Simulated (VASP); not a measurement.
VASP runs on NaBi (space group P4/mmm) share one base input (PBEsol GGA, plane waves, VASP's PBE PAW potentials (set 64)) and change the settings named in each case.

File POSCAR:
```
NaBi
1.0
  3.4052000000   0.0000000000   0.0000000000
  0.0000000000   3.4052000000   0.0000000000
  0.0000000000   0.0000000000   4.8671400000
Na Bi
1 1
Cartesian
  1.7026000000   1.7026000000   2.4335700000
  0.0000000000   0.0000000000   0.0000000000
```

**INCAR**
```
! general
SYSTEM  = NaBi
PREC    = Accurate
ENCUT   = 300   ! plane-wave cut-off (eV)
LREAL   = .FALSE.   ! projection in real space or not
LASPH   = .TRUE.

! electronic loop
EDIFF   = 1E-6
NELM    = 100
ALGO    = Normal
LMAXMIX = 4   ! l cut-off of mixed one-centre charges

! smearing
ISMEAR  = -1
SIGMA   = 0.1   ! width (eV)

! functional
GGA     = PS

! ions
ISIF    = 2

! output
LWAVE   = .FALSE.
LCHARG  = .FALSE.
```

### KPOINTS
```
kpoints
0
gamma
 10 10 7
```

POTCAR, in this order: Na_pv Bi_d (PBE.64 set). Program: vasp_std.

```json
[
 {"change": "base run", "E(σ→0) (eV/atom)": "-3.1671", "pressure (GPa)": "-0.66", "−TS (eV)": "-0.0269"},
 {"change": "GGA removed, POTCAR Na_pv Bi_d (LDA.64 set)", "E(σ→0) (eV/atom)": "?", "pressure (GPa)": "?", "−TS (eV)": "?"},
 {"change": "GGA_COMPAT = .FALSE., LNONCOLLINEAR = .TRUE., LSORBIT = .TRUE., MAGMOM = 0.0 0.0 0.0 0.0 0.0 0.0, program vasp_ncl", "E(σ→0) (eV/atom)": "-3.5828", "pressure (GPa)": "-0.14", "−TS (eV)": "-0.0239"},
 {"change": "KPOINTS 5×5×3 Γ-centred mesh", "E(σ→0) (eV/atom)": "-3.0685", "pressure (GPa)": "-0.01", "−TS (eV)": "-0.0465"}
]
```

Problem. What belongs in the gaps?

Solution. 
- GGA removed, POTCAR Na_pv Bi_d (LDA.64 set), E(σ→0) (eV/atom): -3.3434
- GGA removed, POTCAR Na_pv Bi_d (LDA.64 set), pressure (GPa): -2.03
- GGA removed, POTCAR Na_pv Bi_d (LDA.64 set), −TS (eV): -0.0269

Energies of different potentials or functionals have different zeros. At this cut-off the stress carries a Pulay error, which pulls relaxed volumes low. Unless said otherwise, spin-orbit coupling is left out, though it shifts the bands of the heavy elements here.

The structure comes from a computed database's NaBi entry (P4/mmm); how it stands against other phases isn't given here. The cell was not relaxed at this level, and it may have been scaled.
